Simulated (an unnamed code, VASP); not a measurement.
# Ga4As3P (random alloy of the zinc-blende GaP-GaAs line, x = 0.75): VASP beside the unnamed code, part 2 of 2

Wanted: the spread between two codes on one cell, functional and k mesh.  The cell is taken from a series of runs on this material, whose earlier steps may have relaxed or scaled it; both programs get it as it stands.

VASP 6.6.1 and the unnamed code.

So far. Step 2 (VASP: single point, PBE): The run ends at a pressure of -0.09 GPa, with forces up to 0.026 eV/Å.

## (3) the unnamed code: single point, PBE

Level of this step: the unnamed code beside VASP: Kohn-Sham DFT, plane waves, PBE (unnamed code).

The unnamed code runs on its default PAW (the set named soft_2) files.

The same cell, functional, mesh and smearing now go to the unnamed code, which takes its cutoff from its data sets.

input.yaml reads:

```yaml
crystal:
  lattice:
    - [11.37475, -8.0e-05, -0.00075]
    - [-8.0e-05, 11.37585, -9.0e-05]
    - [-0.00075, -9.0e-05, 11.37428]
  atoms:
    - { symbol: Ga, position: [0.00391, 0.00307, 0.00383] }
    - { symbol: P, position: [0.12756, 0.125, 0.12503] }
    - { symbol: Ga, position: [0.00335, 0.24653, 0.24638] }
    - { symbol: As, position: [0.12645, 0.37319, 0.37385] }
    - { symbol: Ga, position: [0.24446, 0.99957, 0.2497] }
    - { symbol: As, position: [0.3733, 0.12431, 0.37399] }
    - { symbol: Ga, position: [0.25361, 0.24735, 0.00346] }
    - { symbol: P, position: [0.37494, 0.37516, 0.12299] }
    - { symbol: Ga, position: [0.00708, 0.00024, 0.50064] }
    - { symbol: P, position: [0.12644, 0.1242, 0.62519] }
    - { symbol: Ga, position: [0.00456, 0.24689, 0.74693] }
    - { symbol: As, position: [0.12811, 0.37323, 0.87615] }
    - { symbol: Ga, position: [0.25067, 0.0071, 0.7502] }
    - { symbol: P, position: [0.37295, 0.12617, 0.87629] }
    - { symbol: Ga, position: [0.2474, 0.24681, 0.50364] }
    - { symbol: As, position: [0.37405, 0.37417, 0.62709] }
    - { symbol: Ga, position: [0.00079, 0.49962, 0.00019] }
    - { symbol: As, position: [0.12723, 0.6255, 0.12523] }
    - { symbol: Ga, position: [0.00399, 0.75378, 0.25355] }
    - { symbol: P, position: [0.1255, 0.87743, 0.37491] }
    - { symbol: Ga, position: [0.25407, 0.49654, 0.24657] }
    - { symbol: As, position: [0.37599, 0.62634, 0.37293] }
    - { symbol: Ga, position: [0.25412, 0.74788, 0.99736] }
    - { symbol: As, position: [0.37515, 0.87548, 0.12541] }
    - { symbol: Ga, position: [0.00028, 0.50027, 0.49896] }
    - { symbol: As, position: [0.12657, 0.6263, 0.62501] }
    - { symbol: Ga, position: [0.99989, 0.75137, 0.75044] }
    - { symbol: As, position: [0.12747, 0.87719, 0.87527] }
    - { symbol: Ga, position: [0.25392, 0.50314, 0.7542] }
    - { symbol: P, position: [0.37588, 0.62439, 0.8774] }
    - { symbol: Ga, position: [0.24769, 0.75437, 0.49588] }
    - { symbol: As, position: [0.37409, 0.87639, 0.62516] }
    - { symbol: Ga, position: [0.49549, 0.00329, 0.99687] }
    - { symbol: As, position: [0.62293, 0.12511, 0.12497] }
    - { symbol: Ga, position: [0.49565, 0.25348, 0.2464] }
    - { symbol: As, position: [0.62387, 0.37598, 0.37281] }
    - { symbol: Ga, position: [0.74673, 0.99735, 0.25321] }
    - { symbol: As, position: [0.8773, 0.12308, 0.3748] }
    - { symbol: Ga, position: [0.75001, 0.25036, 0.99995] }
    - { symbol: As, position: [0.87524, 0.37503, 0.12525] }
    - { symbol: Ga, position: [0.50255, 0.99639, 0.49592] }
    - { symbol: As, position: [0.62388, 0.12417, 0.62501] }
    - { symbol: Ga, position: [0.49618, 0.24706, 0.75421] }
    - { symbol: As, position: [0.62194, 0.37618, 0.87717] }
    - { symbol: Ga, position: [0.75053, 0.99906, 0.75048] }
    - { symbol: As, position: [0.87724, 0.12503, 0.87522] }
    - { symbol: Ga, position: [0.75037, 0.24998, 0.49886] }
    - { symbol: As, position: [0.87621, 0.3742, 0.62501] }
    - { symbol: Ga, position: [0.49646, 0.50326, 0.00376] }
    - { symbol: P, position: [0.62289, 0.62543, 0.12504] }
    - { symbol: Ga, position: [0.50596, 0.75098, 0.24941] }
    - { symbol: P, position: [0.62482, 0.87437, 0.37385] }
    - { symbol: Ga, position: [0.74709, 0.50372, 0.24618] }
    - { symbol: As, position: [0.87419, 0.62718, 0.37389] }
    - { symbol: Ga, position: [0.74658, 0.74744, 0.00404] }
    - { symbol: As, position: [0.8753, 0.87536, 0.12685] }
    - { symbol: Ga, position: [0.49908, 0.49979, 0.50036] }
    - { symbol: As, position: [0.62377, 0.62633, 0.62513] }
    - { symbol: Ga, position: [0.49569, 0.747, 0.75343] }
    - { symbol: As, position: [0.62282, 0.87427, 0.87621] }
    - { symbol: Ga, position: [0.74943, 0.4997, 0.75016] }
    - { symbol: As, position: [0.8742, 0.62535, 0.87619] }
    - { symbol: Ga, position: [0.74694, 0.75392, 0.49717] }
    - { symbol: As, position: [0.87619, 0.87623, 0.62312] }
kpoints:
  mp_grid: { grid: [1, 1, 1] }
hamiltonian:
  xc: pbe
scf:
  occupations: { method: fermi_dirac, width: 0.025 }
output:
  forces: true
  stress: true
  populations: true
  dos:
    method: { smearing: { sigma: 0.08 } }
    de: 0.05
    projected: { site_lists: { As: [As], Ga: [Ga], P: [P] } }
  eigenvalues: true
  write_density: true
  write_potential: true
  volumetric_format: npy
```

On the command line:

```
> dft run input.yaml --threads 4 --pin off --max-ram 8192MiB --backend cpu --events-out ev --progress --plain --runs-dir out
```

Numbers of over 12 decimals in the logs are rounded to 6 here.

What it wrote:

```text
Engine: dft, aarch64-unknown-linux-gnu
Pseudopotentials: kind: paw
Pseudopotential: Ga, paw, valence charge 13, recommended cutoff 420 eV (normal), Ga.paw
Pseudopotential: P, paw, valence charge 5, recommended cutoff 420 eV (normal), P.paw
Pseudopotential: As, paw, valence charge 15, recommended cutoff 420 eV (normal), As.paw
Functional definition: PBE
  parameter kappa = 0.804
  parameter beta = 0.066725
  exchange = pbe_x(kappa = kappa, mu = beta*pi^2/3)
  correlation = pbe_c(beta = beta)
Crystal: 64 atoms, lattice volume = 1471.803 Å³
Basis set: ecut = 420 eV, 28671 PW (Γ), exchange–correlation on 160×160×160 points (8 copies of the dense FFT grid, shifted against one another)
Bands: 490, of which v1, the nominal top of the filled ones, is band 408 counted from 1 (407 counted from 0)
Symmetry: 1 space group operations
Space group: P1 (ITA 1), of the structure as read, at distance tolerance 1.1e-4 Å
k-points: 1
Non-local potential: Ga, projectors of the file, l = 0: 2, l = 1: 2, l = 2: 3, l = 3: 1
Non-local potential: P, projectors of the file, l = 0: 2, l = 1: 2, l = 2: 2
Non-local potential: As, projectors of the file, l = 0: 2, l = 1: 2, l = 2: 3, l = 3: 1
PAW form: soft (Blöchl's): semilocal exchange-correlation on the pseudo side does not see the compensation charge
PAW one-centre angular grid: Ga, 590 points (default); XC on 64 Gauss nodes
PAW one-centre angular grid: P, 110 points (default); XC on 64 Gauss nodes
PAW one-centre angular grid: As, 590 points (default); XC on 64 Gauss nodes
Initial density: superposition of atomic densities (neutral atoms: chi_scale 0, normalization atom), corrected by the library's trained network
Initial wavefunctions: pseudopotential atomic-orbital guess
Functional: x = pbe(κ = 0.804, μ = 0.219515), c = pbe(β = 0.066725)
SCF iter   1: F=—  HF=-243666.979470 eV  |F-HF|=—  |Δ(HF+E_count)|=         —  Δρ=1.92e-3  dr2=3.27e-2  ethr=1.77e-3  ⟨swp⟩=6.0  Hψ=1642  notcnv=0  defer=63
preconditioner: auto → Resta (q_TF=auto, 2.473 Å⁻¹)  ε∞=3.7  [insulator: Δε(μ)=0.465 eV  Ē_g=14.222 eV  σ=0.025 eV  W_gap=1.00  n_scr=388 (ndim 8)  ℏωp=23.2 eV  f_vac=0.077  D(μ)=0.02/eV (n_scr^D=0)  ε∞_Penn≈3.7]
SCF iter   2: F=—  HF=-243666.937925 eV  |F-HF|=—  |Δ(HF+E_count)|=   4.15e-2  Δρ=7.66e-4  dr2=7.39e-3  ethr=4.01e-6  ⟨swp⟩=3.0  Hψ=973  notcnv=0  defer=70
SCF iter   3: F=—  HF=-243666.939098 eV  |F-HF|=—  |Δ(HF+E_count)|=   1.17e-3  Δρ=4.84e-4  dr2=1.76e-3  ethr=9.06e-7  ⟨swp⟩=2.0  Hψ=822  notcnv=0  defer=70
SCF iter   4: F=—  HF=-243666.937834 eV  |F-HF|=—  |Δ(HF+E_count)|=   1.26e-3  Δρ=1.44e-4  dr2=2.46e-4  ethr=2.16e-7  ⟨swp⟩=2.0  Hψ=636  notcnv=0  defer=70
SCF iter   5: F=—  HF=-243666.937892 eV  |F-HF|=—  |Δ(HF+E_count)|=   5.76e-5  Δρ=3.78e-5  dr2=2.39e-5  ethr=3.02e-8  ⟨swp⟩=2.0  Hψ=822  notcnv=0  defer=70
SCF iter   6: F=—  HF=-243666.938081 eV  |F-HF|=—  |Δ(HF+E_count)|=   1.89e-4  Δρ=2.89e-5  dr2=7.88e-6  ethr=2.93e-9  ⟨swp⟩=3.0  Hψ=824  notcnv=0  defer=70
SCF iter   7: F=—  HF=-243666.938086 eV  |F-HF|=—  |Δ(HF+E_count)|=   4.30e-6  Δρ=8.03e-6  dr2=7.03e-7  ethr=9.66e-10  ⟨swp⟩=2.0  Hψ=702  notcnv=0  defer=70
SCF iter   8: F=—  HF=-243666.938087 eV  |F-HF|=—  |Δ(HF+E_count)|=   1.23e-6  Δρ=2.36e-6  dr2=1.46e-7  ethr=8.61e-11  ⟨swp⟩=3.0  Hψ=839  notcnv=0  defer=70
SCF iter   9: F=-243666.938087 eV  HF=-243666.938087 eV  |F-HF|=6.02e-9  |Δ(HF+E_count)|=   3.38e-9  Δρ=8.20e-7  dr2=9.40e-9  ethr=1.23e-11  ⟨swp⟩=18.0  Hψ=3822  notcnv=0
SCF 1 converged in 9 iterations: F = -243666.938087 eV  dr2 = 9.40e-9
  greatest PAW one-centre occupation: 0.999 electrons in one spin orbital (limit 2), on the As atom at site 41 (counted from 0), in its partial waves of l = 2
SCF converged after 9 iterations
Free energy (F): -243666.938087 eV
Harris-Foulkes:  -243666.938087 eV  (|F-HF|=6.02e-9)
Internal energy: -243666.937920 eV  (E = F + TS)
E sigma→0 (E₀):  -243666.938003 eV
Entropy (-TS):   -0.000167 eV (-0.003 meV/atom)
Fermi energy:    7.656518 eV
--- Per-component energies (eV) ---
  E_band       = -8348.582765
  E_kinetic    = 6731.934820
  E_local      = -116482.228220  (includes V_loc(G=0)·N_el)
  E_nonlocal   = -2211.393145
  E_hartree    = 57776.280614
  E_xc         = -4585.130010
  E_vxc        = -4220.983011  (∫ρ·V_xc dr)
  E_paw        = -112281.885524  (= ΣΔE_a)
  E_vpaw       = -7718.457702  (= ΣTr[D̂ρ^β])
  E_aug_tail   = -0.003329  (compensation charges beyond the density's cutoff)
  E_ewald      = -72614.513126
  E_smearing   = -0.000167  (= −TS)
  E_closure    = 0.000000  (closes the sum)
  Σ components = -243666.938087   (vs F -243666.938087, Δ=0.00e0)
--- Forces (eV/Å), atoms counted from 1 ---
  atom   1  Ga    -0.00229816    -0.00372777    -0.00129143
  atom   2  P     -0.00208574     0.00518104     0.00508209
  atom   3  Ga     0.00312568    -0.00225164    -0.00023717
  atom   4  As    -0.00187354     0.00238708     0.00048965
[...]
atom  24  As    -0.00166112    -0.00535309    -0.00899223
  atom  25  Ga     0.00208665     0.00151404     0.00125554
  atom  26  As    -0.00067602     0.00094218    -0.00373683
  atom  27  Ga     0.00554819    -0.00374819    -0.00134367
  atom  28  As    -0.00468197     0.00433289     0.00126736
  atom  29  Ga     0.00058884     0.00561047     0.00270590
  atom  30  P      0.00478424    -0.00243504     0.00536037
  atom  31  Ga    -0.00636765    -0.00038208     0.00207660
  atom  32  As     0.00524282    -0.00276079    -0.00344704
  atom  33  Ga     0.00210051     0.00669937     0.00638177
  atom  34  As    -0.00086110    -0.00187979    -0.00301699
  atom  35  Ga    -0.00369279     0.00125890    -0.00402515
  atom  36  As     0.00583160     0.00698005    -0.00014256
  atom  37  Ga    -0.00188090    -0.00877239     0.00226343
  atom  38  As    -0.00316253     0.00488275     0.00654183
  atom  39  Ga    -0.00604956    -0.00302872     0.00426885
  atom  40  As     0.00352133     0.00259036     0.00155953
  atom  41  Ga    -0.00045633     0.00158342     0.00100957
  atom  42  As     0.00146352     0.00196990     0.00255647
  atom  43  Ga    -0.00346520    -0.00429600    -0.00517046
[...]
atom  57  Ga    -0.00228011     0.00358580    -0.00266500
  atom  58  As     0.00448422    -0.00137069    -0.00145380
  atom  59  Ga    -0.00461161     0.00093251     0.00381217
  atom  60  As     0.00066887    -0.00176824     0.00412107
  atom  61  Ga    -0.00636857     0.00249855     0.00371025
  atom  62  As    -0.00461810     0.00367364     0.00489310
  atom  63  Ga    -0.00548319     0.00647846    -0.01105199
  atom  64  As     0.00051102    -0.00246250    -0.00042895
  max |Σ_I F_I| component: 4.67e-7 eV/Å
--- Stress (GPa, compression-positive) ---
        0.003319      -0.000496       0.005106
       -0.000496      -0.007532       0.000493
        0.005106       0.000493      -0.005109
  P = ⅓ Tr σ = -0.0031 GPa (-0.031 kbar)
--- Band table (eV) ---
  k-point 0: bands = [... 404 lower, 6.4509, 7.4065, 7.4092, 7.4163, 7.8746, 8.3970, 8.4083, 8.4107, ... 78 higher]
--- Löwdin populations: 64 sites ---
  site symbol       q [e]
     0     Ga     12.9167
     1      P      5.0318
     2     Ga     12.9172
     3     As     15.0453
     4     Ga     12.9173
     5     As     15.0468
     6     Ga     12.9112
     7      P      5.0320
     8     Ga     12.9148
     9      P      5.0294
    10     Ga     12.9162
    11     As     15.0461
    12     Ga     12.9159
    13      P      5.0307
    14     Ga     12.9199
    15     As     15.0448
    16     Ga     12.9211
    17     As     15.0460
    18     Ga     12.9175
    19      P      5.0298
    20     Ga     12.9190
    21     As     15.0462
    22     Ga     12.9213
    23     As     15.0471
[...]
56     Ga     12.9211
    57     As     15.0443
    58     Ga     12.9174
    59     As     15.0452
    60     Ga     12.9175
    61     As     15.0437
    62     Ga     12.9166
    63     As     15.0442
  spilling = 0.001609 (of n_electrons = 816.000000)
```

Run time: 35 s. Hardware: 4 threads of Arm Neoverse V2, shared host; peak memory 2.2 GiB.

The column dr2 measures how far the density is from self-consistency, as an energy; F and HF (Harris–Foulkes) agree once it is small.

## (4) Differences

Known differences besides the PAW data sets themselves: the data sets hold 816 valence electrons in the unnamed code (default PAW (the set named soft_2) files) and 576 in VASP; the cutoff is 420 eV in the unnamed code and 400 eV in VASP (PREC = Accurate, projectors in real space); VASP leaves aspherical gradient terms in its spheres out (LASPH is not set), the unnamed code keeps them. Total energies have different zeros and are not compared.

Compared:

```tsv
quantity	unnamed code	VASP	difference
pressure (GPa)	0.00	-0.09	+0.09
gap on the k mesh (eV)	0.458	0.456	+0.002
```

At this near-relaxed geometry the largest component of a force difference is 15 meV/Å.

## (5) Results

```yaml
difference_in_gap_on_the_k_mesh_single_point_pbe: 0.0022 eV
```

**Reading.** The difference in gap on the k mesh is 0.0022 eV (single point, PBE), within the 0.08 eV picked in this series as the mark of a large difference. Differences of this kind measure data sets and numerical settings, not the functional's error against experiment.

[Lines on the potential files, build, host, timing and source positions are cut from VASP's logs without a mark.]

[Logs are printed without paths, hosts, clocks, repeated set-up lines and the standing remarks that a program may print on its own settings, such as how far it seeks lower states.]

[Hosts, paths, dates, database ids (printed as entryN), source tags and the programs' standing remarks are cut or masked in the printed files.]
